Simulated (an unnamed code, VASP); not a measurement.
## HfTeS: VASP beside the unnamed code

Aim: how closely do two programs agree when they are given the same cell, functional and k mesh? The cell is taken from a series of runs on this material, whose earlier steps may have relaxed, scaled, displaced or heated it; both programs get it as it stands.

Calculated with the unnamed code; plane waves, with VASP 6.6.1 beside it; PBEsol.

**1. Starting point**

The cell holds 3 atoms: 1 Hf, 1 S and 1 Te. Cell: a = 3.736 Å, b = 3.736 Å, c = 30.000 Å, α = 90.0°, β = 90.0°, γ = 120.0°. It derives from HfTeS. Vacuum lies along c.

**2. The unnamed code: zone-centre phonons, PBEsol**

The unnamed code runs on its PAW soft_1 files.

Second derivatives magnify differences that forces hide, and they need a tight electronic threshold.

The input, input.yaml:

```yaml
crystal:
  lattice:
    - [3.7361290231, 0.0, 0.0]
    - [-1.8680645116, 3.2355826459, 0.0]
    - [0.0, 0.0, 30.0]
  atoms:
    - { symbol: Hf, position: [0.0, 0.0, 0.3389232222] }
    - { symbol: S, position: [0.3333333333, 0.6666666667, 0.3822237178] }
    - { symbol: Te, position: [0.6666666667, 0.3333333333, 0.2755197267] }
  periodic: [true, true, false]
kpoints:
  mp_grid: { grid: [18, 18, 1] }
hamiltonian:
  xc: pbesol
  pseudopotentials: { kind: paw, paw: { folder: soft_1 }, xc_functional: pbe }
scf:
  occupations: { method: methfessel_paxton, width: 0.2 }
output:
  eigenvalues: true
phonons:
  method: dfpt
```

Command:

```console
> dft run input.yaml --threads 4 --pin off --max-ram 16384MiB --backend cpu --events-out ev --progress --plain --runs-dir out
```

Numbers of over 12 decimals in the logs are rounded to 6 here.

The program printed:

```text
Engine: dft, aarch64-unknown-linux-gnu
Pseudopotentials: kind: paw
Pseudopotential: Hf, paw, valence charge 26, recommended cutoff 420 eV (normal), soft_1/Hf.paw
Pseudopotential: S, paw, valence charge 6, recommended cutoff 420 eV (normal), soft_1/S.paw
Pseudopotential: Te, paw, valence charge 16, recommended cutoff 420 eV (normal), soft_1/Te.paw
Functional definition: PBEsol
  exchange = pbesol_x
  correlation = pbesol_c
Crystal: 3 atoms, lattice volume = 362.657 Å³
Basis set: ecut = 420 eV, 7121 PW (Γ), exchange–correlation on 50×50×432 points (8 copies of the dense FFT grid, shifted against one another)
Bands: 29, of which v1, the nominal top of the filled ones, is band 24 counted from 1 (23 counted from 0)
Symmetry: 6 space group operations
k-points: 91 of 324 (irreducible under 2 space group operations, time reversal used)
Non-local potential: Hf, projectors of the file, l = 0: 3, l = 1: 2, l = 2: 2, l = 3: 3
Non-local potential: S, projectors of the file, l = 0: 2, l = 1: 2, l = 2: 1
Non-local potential: Te, projectors of the file, l = 0: 2, l = 1: 2, l = 2: 2, l = 3: 1
PAW form: soft (Blöchl's): semilocal exchange-correlation on the pseudo side does not see the compensation charge
PAW frozen core: Hf, regenerated for the run's functional, and the local potential with it (the file was generated under x = pbe(κ = 0.804, μ = 0.219515), c = pbe(β = 0.066725))
PAW frozen core: S, regenerated for the run's functional, and the local potential with it (the file was generated under x = pbe(κ = 0.804, μ = 0.219515), c = pbe(β = 0.066725))
PAW frozen core: Te, regenerated for the run's functional, and the local potential with it (the file was generated under x = pbe(κ = 0.804, μ = 0.219515), c = pbe(β = 0.066725))
PAW one-centre angular grid: Hf, 590 points (default); XC on 64 Gauss nodes
PAW one-centre angular grid: S, 110 points (default); XC on 64 Gauss nodes
PAW one-centre angular grid: Te, 590 points (default); XC on 64 Gauss nodes
Initial density: superposition of atomic densities (neutral atoms: chi_scale 0, normalization atom)
Initial wavefunctions: pseudopotential atomic-orbital guess
Functional: x = pbesol(κ = 0.804, μ = 0.123457), c = pbesol(β = 0.046)
SCF iter   1: F=—  HF=-23389.327282 eV  |F-HF|=—  |Δ(HF+E_count)|=         —  Δρ=1.77e-2  dr2=1.75e0  ethr=3.10e-3  ⟨swp⟩=13.0  Hψ=18033  notcnv=0
preconditioner: auto → LDOS  [insulator: Δε(μ)=0.161 eV  Ē_g=11.363 eV  σ=0.200 eV  W_gap=0.59  n_scr=24 (ndim 8)  ℏωp=10.7 eV  f_vac=0.761  D(μ)=0.41/eV (n_scr^D=4)  ε∞_Penn≈1.9  β→1.0]
SCF iter   2: F=—  HF=-23389.416853 eV  |F-HF|=—  |Δ(HF+E_count)|=   8.96e-2  S|Δr|=    0.00e0  Δρ=1.67e-2  dr2=2.04e0  ethr=3.10e-3  ⟨swp⟩=4.4  Hψ=8206  notcnv=0  defer=18
SCF iter   3: F=—  HF=-23388.823037 eV  |F-HF|=—  |Δ(HF+E_count)|=   5.94e-1  S|Δr|=    0.00e0  Δρ=2.52e-3  dr2=7.13e-2  ethr=3.10e-3  ⟨swp⟩=4.4  Hψ=7319  notcnv=0  defer=14
SCF iter   4: F=—  HF=-23388.806259 eV  |F-HF|=—  |Δ(HF+E_count)|=   1.68e-2  S|Δr|=    0.00e0  Δρ=1.04e-3  dr2=7.46e-3  ethr=1.48e-4  ⟨swp⟩=3.4  Hψ=6377  notcnv=0  defer=11
SCF iter   5: F=—  HF=-23388.804851 eV  |F-HF|=—  |Δ(HF+E_count)|=   1.41e-3  S|Δr|=    0.00e0  Δρ=1.97e-4  dr2=1.18e-4  ethr=1.55e-5  ⟨swp⟩=2.9  Hψ=4984  notcnv=0  defer=11
SCF iter   6: F=—  HF=-23388.804915 eV  |F-HF|=—  |Δ(HF+E_count)|=   6.43e-5  S|Δr|=    0.00e0  Δρ=5.29e-5  dr2=3.72e-5  ethr=2.46e-7  ⟨swp⟩=3.6  Hψ=5978  notcnv=0  defer=11
SCF iter   7: F=—  HF=-23388.804909 eV  |F-HF|=—  |Δ(HF+E_count)|=   5.65e-6  S|Δr|=    0.00e0  Δρ=1.87e-5  dr2=2.04e-6  ethr=7.74e-8  ⟨swp⟩=2.7  Hψ=3762  notcnv=0  defer=11
SCF iter   8: F=—  HF=-23388.804992 eV  |F-HF|=—  |Δ(HF+E_count)|=   8.21e-5  S|Δr|=    0.00e0  Δρ=9.58e-6  dr2=5.79e-7  ethr=4.25e-9  ⟨swp⟩=3.1  Hψ=5847  notcnv=0  defer=11
SCF iter   9: F=—  HF=-23388.804992 eV  |F-HF|=—  |Δ(HF+E_count)|=   6.67e-7  S|Δr|=    0.00e0  Δρ=3.84e-6  dr2=7.41e-8  ethr=1.21e-9  ⟨swp⟩=2.9  Hψ=4860  notcnv=0  defer=11
SCF iter  10: F=—  HF=-23388.804992 eV  |F-HF|=—  |Δ(HF+E_count)|=   2.45e-7  S|Δr|=    0.00e0  Δρ=1.23e-6  dr2=9.34e-9  ethr=1.54e-10  ⟨swp⟩=3.0  Hψ=5145  notcnv=0  defer=11
SCF iter  11: F=—  HF=-23388.804992 eV  |F-HF|=—  |Δ(HF+E_count)|=   4.89e-8  S|Δr|=    0.00e0  Δρ=2.69e-7  dr2=2.86e-10  ethr=1.95e-11  ⟨swp⟩=3.0  Hψ=4775  notcnv=0  defer=11
SCF iter  12: F=—  HF=-23388.804992 eV  |F-HF|=—  |Δ(HF+E_count)|=   4.01e-9  S|Δr|=    0.00e0  Δρ=9.01e-8  dr2=2.80e-11  ethr=1.00e-12  ⟨swp⟩=3.0  Hψ=5295  notcnv=0  defer=11
SCF iter  13: F=-23388.804992 eV  HF=-23388.804992 eV  |F-HF|=2.00e-10  |Δ(HF+E_count)|=   1.50e-9  S|Δr|=    0.00e0  Δρ=3.81e-8  dr2=8.09e-12  ethr=1.00e-12  ⟨swp⟩=15.8  Hψ=21131  notcnv=0
SCF 1 converged in 13 iterations: F = -23388.804992 eV  dr2 = 8.09e-12
  greatest PAW one-centre occupation: 0.998 electrons in one spin orbital (limit 2), on the Hf atom at site 0 (counted from 0), in its partial waves of l = 3
DFPT response loops at Γ: preconditioner auto → none (partly filled bands, converged f_vac=0.769); β = 0.50; Broyden in place of MSR1
SCF converged after 13 iterations
Stability not checked: this state was not tested for a lower state beside it, because cold or Methfessel-Paxton smearing, or corrected tetrahedra, fill the levels in a way that the test cannot read (fill_not_monotonic; see scf.lower_state_search)
Free energy (F): -23388.804992 eV
Harris-Foulkes:  -23388.804992 eV  (|F-HF|=2.00e-10)
Internal energy: -23388.805959 eV  (E = F + TS)
E sigma→0 (E₀):  -23388.805234 eV
Entropy (-TS):   0.000966 eV (0.322 meV/atom)
Fermi energy:    -4.710165 eV
--- Per-component energies (eV) ---
  E_band       = -1173.810839
  E_kinetic    = 685.208209
  E_local      = -114551.366363  (includes V_loc(G=0)·N_el)
  E_nonlocal   = 170.635811
  E_hartree    = 56714.659016
  E_xc         = -473.457739
  E_vxc        = -438.232588  (∫ρ·V_xc dr)
  E_paw        = -12763.211050  (= ΣΔE_a)
  E_vpaw       = -469.374139  (= ΣTr[D̂ρ^β])
  E_aug_tail   = 0.000178  (compensation charges beyond the density's cutoff)
  E_ewald      = 46827.038163
  E_core_change = 1.687817  (= ΣΔE_core)
  E_smearing   = 0.000966  (= −TS)
  E_closure    = -0.000000  (closes the sum)
  Σ components = -23388.804992   (vs F -23388.804992, Δ=0.00e0)
--- Band table (eV; the first three rows and the last of 91) ---
  k-point 0: bands = [... 20 lower, -8.4445, -6.8993, -4.4158, -4.4158, -3.9247, -3.9247, -3.2612, -1.3268, ... 1 higher]
  k-point 1: bands = [... 20 lower, -8.4331, -6.8200, -4.8598, -4.6450, -3.8283, -3.6833, -3.1249, -1.2246, ... 1 higher]
  k-point 2: bands = [... 20 lower, -8.4025, -6.6663, -5.6051, -4.9840, -3.8773, -3.3143, -2.8951, -1.1706, ... 1 higher]
  k-point 90: bands = [... 20 lower, -8.6493, -8.0102, -7.3386, -6.8739, -3.7173, -2.8946, -2.0581, -0.9842, ... 1 higher]
--- Phonons (Γ-DFPT): 6 representative perturbations + reference, on 91 of 324 k-points (Σ response iterations 30) ---
  k mesh reduced under 2 symmetry operations, with k and −k counted as one. Each operation leaves every solved perturbation unchanged. A smaller set is not used because it would not reduce the number of displacements times k-points to solve
  ASR residual: 1.054e-4 → 0.000e0 eV/Å²; symmetrization residual: 2.272e-5 eV/Å²
  ASR residual per site (eV/Å²): 1.05e-4 3.25e-5 2.53e-6
  Γ frequencies (cm⁻¹): 0.00 0.00 0.00 89.88 89.88 178.70 228.23 228.23 292.21
  non-analytic LO–TO correction: not included (Born effective charges unavailable; polar crystals: no LO–TO splitting at Γ)
```

The job ended after 3.6 min (4 threads of Arm Neoverse V2, shared host; peak memory 3 GiB).

Reading the cycles: dr2 is the Hartree energy of the density residual (eV), the measure of convergence; HF is the Harris–Foulkes estimate of the energy, which meets the free energy F at convergence.

(Part 1 of 2 ends here.)

[Lines on the potential files, build, host, timing and source positions are cut from VASP's logs without a mark.]

[Logs are printed without paths, hosts, clocks, repeated set-up lines and the standing remarks that a program may print on its own settings, such as how far it seeks lower states.]

[Hosts, paths, dates, database ids (printed as entryN), source tags and the programs' standing remarks are cut or masked in the printed files.]

[VASP runs that did not converge can be left out without a line of their own.]
